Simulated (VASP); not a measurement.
# Adsorption sites of CO on Ir(111)

Where does CO sit on Ir(111), and how strongly does it bind?

Program: VASP 6.6.1. Level of theory: PBEsol; plane waves and PAW (Ir), in the first sound run; inputs show where later runs differ. Results are calculated unless marked as measured.

### Step 1. Set-up

Symmetry: Fm-3m, No. 225, cubic system. The conventional cell has a = 3.840 Å, b = 3.840 Å, c = 3.840 Å, α = 90.00°, β = 90.00°, γ = 90.00°. Nearest to Ir lie 12 Ir at 2.72 Å.

### Step 2. The bulk reference, job relaxation, k-mesh 17×17×17

The bulk crystal is relaxed first, so that the slabs are cut at this functional's lattice.

File INCAR:

```
SYSTEM = Ir
PREC = Accurate
ENCUT = 570
EDIFF = 1E-06
NELM = 120
ISMEAR = 1
SIGMA = 0.15
LREAL = .FALSE.
ALGO = Normal
GGA = PS
NBANDS = 10
LASPH = .TRUE.
LORBIT = 11
LWAVE = .FALSE.
LCHARG = .FALSE.
KPAR = 4
IBRION = 2
NSW = 30
ISIF = 3
EDIFFG = -0.01
POTIM = 0.4
```

File POSCAR:

```
Ir
1.0
    0.0000000000      1.9200000000      1.9200000000
    1.9200000000      0.0000000000      1.9200000000
    1.9200000000      1.9200000000      0.0000000000
Ir
1
Direct
    0.0000000000      0.0000000000      0.0000000000
```

File KPOINTS:

```
Automatic mesh
0
Gamma
17 17 17
0 0 0
```

The projector-augmented-wave data sets are Ir (PBE family, release 64).

The run is started by

```console
$ mpirun -np 4 vasp_std
```

The program printed:

```text
[banner, memory and clock lines left out]
running    4 mpi-ranks, on    1 nodes
 distrk:  each k-point on    1 cores,    4 groups
 distr:  one band on    1 cores,    1 groups

 POSCAR found type information on POSCAR Ir
 POSCAR found :  1 types and       1 ions
|                                                                             |
|               ----> ADVICE to this user running VASP <----                  |
|                                                                             |
|     You enforced a specific xc type in the INCAR file but a different       |
|     [... a line on the potential file left out ...]
|     I HOPE YOU KNOW WHAT YOU ARE DOING!                                     |
|                                                                             |

 LDA part: xc-table for (Slater+PW92), standard interpolation
 POSCAR, INCAR and KPOINTS ok, starting setup
 FFT: planning ... GRIDC
 FFT: planning ... GRID_SOFT
 FFT: planning ... GRID
 WAVECAR not read
 entering main loop
       N       E                     dE             d eps       ncg     rms          rms(c)
DAV:   1     0.513641809873E+02    0.51364E+02   -0.46782E+03  3308   0.888E+02
DAV:   2    -0.950391689584E+01   -0.60868E+02   -0.57885E+02  3390   0.205E+02
DAV:   3    -0.104514604096E+02   -0.94754E+00   -0.94430E+00  3894   0.313E+01
DAV:   4    -0.104601498177E+02   -0.86894E-02   -0.86865E-02  3738   0.274E+00
DAV:   5    -0.104603199866E+02   -0.17017E-03   -0.17017E-03  3808   0.367E-01    0.157E+01
DAV:   6    -0.992343787787E+01    0.53688E+00   -0.95718E-01  3680   0.119E+01    0.615E+00
DAV:   7    -0.982760440404E+01    0.95833E-01   -0.28552E-01  3916   0.590E+00    0.146E+00
DAV:   8    -0.982570449527E+01    0.18999E-02   -0.19864E-03  3562   0.441E-01    0.123E+00
DAV:   9    -0.982044921332E+01    0.52553E-02   -0.26775E-03  3636   0.749E-01    0.363E-02
DAV:  10    -0.982043620019E+01    0.13013E-04   -0.18074E-05  4800   0.469E-02    0.206E-02
DAV:  11    -0.982043791364E+01   -0.17134E-05   -0.13756E-06  3312   0.781E-03    0.258E-03
DAV:  12    -0.982043795784E+01   -0.44207E-07   -0.32370E-08  1766   0.208E-03
   1 F= -.98204380E+01 E0= -.98204094E+01  d E =-.982044E+01
 curvature:   0.00 expect dE= 0.000E+00 dE for cont linesearch  0.000E+00
 trial: gam= 0.00000 g(F)=  0.000E+00 g(S)=  0.357E-02 ort = 0.000E+00 (trialstep = 0.100E+01)
 search vector abs. value=  0.357E-02
 bond charge predicted
       N       E                     dE             d eps       ncg     rms          rms(c)
DAV:   1    -0.983725856652E+01   -0.16821E-01   -0.68129E-01  3590   0.118E+01    0.149E+00
DAV:   2    -0.981892617774E+01    0.18332E-01   -0.39461E-02  3626   0.246E+00    0.464E-01
DAV:   3    -0.981683894443E+01    0.20872E-02   -0.80680E-03  3930   0.992E-01    0.123E-01
DAV:   4    -0.981685437275E+01   -0.15428E-04   -0.17175E-04  3952   0.127E-01    0.220E-02
DAV:   5    -0.981686135030E+01   -0.69776E-05   -0.81303E-06  4510   0.153E-02    0.449E-03
DAV:   6    -0.981686261002E+01   -0.12597E-05   -0.57489E-07  2278   0.544E-03    0.201E-04
DAV:   7    -0.981686260498E+01    0.50429E-08   -0.22868E-08  1690   0.142E-03
   2 F= -.98168626E+01 E0= -.98168237E+01  d E =0.357535E-02
 trial-energy change:    0.003575  1 .order    0.003661   -0.003570    0.010892
 step:   0.2536(harm=  0.2468)  dis= 0.00000  next Energy=    -9.820892 (dE=-0.454E-03)
 bond charge predicted
       N       E                     dE             d eps       ncg     rms          rms(c)
DAV:   1    -0.983229778939E+01   -0.15435E-01   -0.37899E-01  3576   0.883E+00    0.102E+00
DAV:   2    -0.982200494886E+01    0.10293E-01   -0.23480E-02  3626   0.189E+00    0.378E-01
DAV:   3    -0.982089345387E+01    0.11115E-02   -0.43344E-03  4026   0.717E-01    0.115E-01
DAV:   4    -0.982089448071E+01   -0.10268E-05   -0.10849E-04  3840   0.999E-02    0.135E-02
DAV:   5    -0.982089649075E+01   -0.20100E-05   -0.34249E-06  4392   0.113E-02    0.366E-03
DAV:   6    -0.982089668090E+01   -0.19015E-06   -0.39940E-08  1738   0.183E-03
   3 F= -.98208967E+01 E0= -.98208653E+01  d E =-.458723E-03
 curvature:  -0.12 expect dE=-0.338E-09 dE for cont linesearch -0.338E-09
 trial: gam=-0.00087 g(F)=  0.662E-65 g(S)=  0.274E-08 ort = 0.313E-05 (trialstep = 0.851E+00)
 search vector abs. value=  0.100E-09
 reached required accuracy - stopping structural energy minimisation
```

The job ended after 25 s (4 MPI ranks of AMD EPYC 7R43, shared host; peak memory 0.52 GiB).

The logs omit lines about the potential files and the build; timing stands in the text.

OUTCAR, selected parts (step 2):

```text
ion  position               nearest neighbor table
   1  0.000  0.000  0.000-

  LATTYP: Found a face centered cubic cell.
 ALAT       =     3.8400000000

 Subroutine GETGRP returns: Found 48 space group operations
 (whereof 48 operations were pure point group operations)

The static configuration has the point symmetry O_h .

 Found    165 irreducible k-points:

   k-points           NKPTS =    165   k-points in BZ     NKDIM =    165   number of bands    NBANDS=     10

   dimension x,y,z NGX =    24 NGY =   24 NGZ =   24
   dimension x,y,z NGXF=    48 NGYF=   48 NGZF=   48

   ENCUT  =  570.0 eV  41.89 Ry    6.47 a.u.   5.29  5.29  5.29*2*pi/ulx,y,z

   NELECT =       9.0000    total number of electrons

 k-points in reciprocal lattice and weights: Automatic mesh
   0.00000000  0.00000000  0.00000000       0.000
   0.05882353  0.00000000  0.00000000       0.002
   0.11764706  0.00000000  0.00000000       0.002
   0.17647059  0.00000000  0.00000000       0.002
   0.23529412  0.00000000  0.00000000       0.002
   0.29411765  0.00000000  0.00000000       0.002
   0.35294118  0.00000000  0.00000000       0.002
   0.41176471  0.00000000  0.00000000       0.002
   0.47058824  0.00000000  0.00000000       0.002
[...]
-0.29411765  0.47058824  0.17647059       0.005
  -0.29411765  0.47058824  0.23529412       0.005

 average (electrostatic) potential at core
       1 -48.5386

 E-fermi :  10.2059

 k-point     1 :       0.0000    0.0000    0.0000
  band No.  band energies     occupation
    ...
      2       6.3918      2.00000
      3       6.3918      2.00000
      4       6.3918      2.00000
      5       9.1249      2.00000
      6       9.1249      2.00000
      7      24.6377      0.00000
      8      30.2361      0.00000
      9      30.2361      0.00000
     10      30.2361      0.00000

 k-point     2 :       0.0588    0.0000    0.0000
  band No.  band energies     occupation
    ...
      2       6.3082      2.00000
      3       6.4595      2.00000
      4       6.4595      2.00000
      5       9.0807      2.00000
      6       9.0807      2.00000
      7      24.9071      0.00000
      8      29.4069      0.00000
      9      30.4918      0.00000
     10      30.4918      0.00000

 k-point     3 :       0.1176    0.0000    0.0000
  band No.  band energies     occupation
    ...
      2       6.0980      2.00000
      3       6.6335      2.00000
      4       6.6335      2.00000
      5       8.9888      2.00000
      6       8.9888      2.00000
      7      25.6370      0.00000
      8      27.8371      0.00000
      9      31.2323      0.00000
     10      31.2323      0.00000

  Total       -0.0001538     -0.0001538     -0.0001538      0.0000000      0.0000000      0.0000000
  in kB       -0.0174925     -0.0174925     -0.0174925      0.0000000      0.0000000      0.0000000
  external PRESSURE =      -0.0174925 kB  Pullay stress =       0.0000000 kB

  energy-cutoff  :      570.00
  volume of cell :       14.08
      direct lattice vectors                 reciprocal lattice vectors
    -0.000000000  1.916700518  1.916700518    -0.260864958  0.260864958  0.260864958
     1.916700518 -0.000000000  1.916700518     0.260864958 -0.260864958  0.260864958
     1.916700518  1.916700518  0.000000000     0.260864958  0.260864958 -0.260864958

 POSITION                                       TOTAL-FORCE (eV/Angst)
 -----------------------------------------------------------------------------------
      0.00000      0.00000      0.00000         0.000000     -0.000000      0.000000
 -----------------------------------------------------------------------------------
    total drift:                               -0.000000     -0.000000     -0.000000

  FREE ENERGIE OF THE ION-ELECTRON SYSTEM (eV)
  ---------------------------------------------------
  free  energy   TOTEN  =        -9.8208966809 eV

  energy  without entropy=       -9.8208024702  energy(sigma->0) =       -9.82086528

 reached required accuracy - stopping structural energy minimisation

 total charge
# of ion       s       p       d       tot
------------------------------------------
    1        0.675   0.748   6.978   8.401

[... 3 further parts left out ...]
```

This run has no spin polarisation. Its electron count is odd, so without a moment it is a metal by construction. The PAW data sets were made with PBE, which is usual practice but a small mismatch for other functionals. The run keeps the 48 symmetry operations of its start, so it cannot find a distortion of lower symmetry.

The steps of the relaxation:

```csv
step,energy less that of the first step (eV),largest force (eV/Å),pressure (GPa),volume (Å³)
1,0.0000,0.0000,-1.99,14.16
2,0.0036,0.0000,6.19,13.87
3,-0.0005,0.0000,0.00,14.08
```

```csv
"conventional cell, symmetrised",before,after,change
a (Å),3.840,3.833,-0.2 %
b (Å),3.840,3.833,-0.2 %
c (Å),3.840,3.833,-0.2 %
volume (Å³/atom),14.16,14.08,-0.5 %
```

The relaxed structure:

```
Ir
1.0
     0.00000    1.91670    1.91670
     1.91670    0.00000    1.91670
     1.91670    1.91670    0.00000
Ir
1
Direct
  0.00000 0.00000 0.00000
```

Numbers from this step:

```
electronic cycles   : 25
electrons           : 9
free energy (TOTEN) : -9.821 eV
Fermi energy        : 10.21 eV
metallic            : yes
```

The run ended after 3 ionic steps, 0.000 eV below its first step, once forces and stress met EDIFFG = -0.01.

Energy at zero smearing: -9.82087 eV.

### Step 3. The bulk reference, job self-consistent run, k-mesh 21×21×21

File INCAR:

```
SYSTEM = Ir
PREC = Normal
ENCUT = 440
EDIFF = 1E-06
NELM = 120
ISMEAR = 1
SIGMA = 0.15
LREAL = .FALSE.
ALGO = Fast
GGA = PS
NBANDS = 10
LASPH = .TRUE.
LORBIT = 11
LWAVE = .FALSE.
LCHARG = .FALSE.
KPAR = 4
```

File POSCAR:

```
Ir
1.0
    0.0000000000      1.9167005183      1.9167005183
    1.9167005183      0.0000000000      1.9167005183
    1.9167005183      1.9167005183      0.0000000000
Ir
1
Direct
    0.0000000000      0.0000000000      0.0000000000
```

File KPOINTS:

```
Automatic mesh
0
Gamma
21 21 21
0 0 0
```

The run is started by

```console
$ mpirun -np 4 vasp_std
```

The program printed:

```text
[banner, memory and clock lines left out]
running    4 mpi-ranks, on    1 nodes
[...]
[... a notice as in an earlier step ...]

 LDA part: xc-table for (Slater+PW92), standard interpolation
 POSCAR, INCAR and KPOINTS ok, starting setup
[...]
entering main loop
       N       E                     dE             d eps       ncg     rms          rms(c)
DAV:   1     0.419083984830E+02    0.41908E+02   -0.39699E+03  5864   0.715E+02
DAV:   2    -0.967330958453E+01   -0.51582E+02   -0.48726E+02  5874   0.186E+02
DAV:   3    -0.104434831745E+02   -0.77017E+00   -0.76832E+00  6678   0.272E+01
DAV:   4    -0.104500997160E+02   -0.66165E-02   -0.66155E-02  6466   0.239E+00
[...]
RMM:  14    -0.981944339563E+01    0.43489E-04   -0.97005E-05  8433   0.104E-01    0.426E-02
RMM:  15    -0.981944169235E+01    0.17033E-05   -0.19436E-05  7334   0.451E-02    0.198E-02
RMM:  16    -0.981944213783E+01   -0.44548E-06   -0.32576E-06  5639   0.169E-02
   1 F= -.98194421E+01 E0= -.98193518E+01  d E =-.270879E-03
```

Elapsed: 8.2 s, on 4 MPI ranks; peak memory 0.42 GiB; 30 s of CPU time.

Parts of OUTCAR (step 3):

```text
  Total       -0.0115583     -0.0115583     -0.0115583     -0.0000000      0.0000000      0.0000000
  in kB       -1.3149622     -1.3149622     -1.3149622     -0.0000000      0.0000000      0.0000000
  external PRESSURE =      -1.3149622 kB  Pullay stress =       0.0000000 kB

 POSITION                                       TOTAL-FORCE (eV/Angst)
 -----------------------------------------------------------------------------------
      0.00000      0.00000      0.00000        -0.000000      0.000000     -0.000000
 -----------------------------------------------------------------------------------
    total drift:                               -0.000000     -0.000000      0.000000

  FREE ENERGIE OF THE ION-ELECTRON SYSTEM (eV)
  ---------------------------------------------------
  free  energy   TOTEN  =        -9.8194421378 eV

  energy  without entropy=       -9.8191712585  energy(sigma->0) =       -9.81935184

[... 3 further parts left out ...]
[key lines of the parts left out:]
E-fermi :  10.3517
```

Numbers from this step:

| Item | Value |
| --- | --- |
| electronic cycles | 16 |
| free energy (TOTEN) | -9.819 eV |
| energy at zero smearing | -9.819 eV |
| Fermi energy | 10.35 eV |

Energy at zero smearing: -9.81935 eV.

The run ends at a pressure of -0.13 GPa.

(Part 1 of 7 ends here.)

[Lines on the potential files, build, host, timing and source positions are cut from VASP's logs without a mark.]

[Logs are printed without paths, hosts, clocks, repeated set-up lines and the standing remarks that a program may print on its own settings, such as how far it seeks lower states.]

[Hosts, paths, dates, database ids (printed as entryN), source tags and the programs' standing remarks are cut or masked in the printed files.]

[Runs that stopped without an error message from VASP are left out.]

[In band tables of VASP the shares of atoms and orbitals are scaled to a sum of 1 inside the atoms' spheres.]
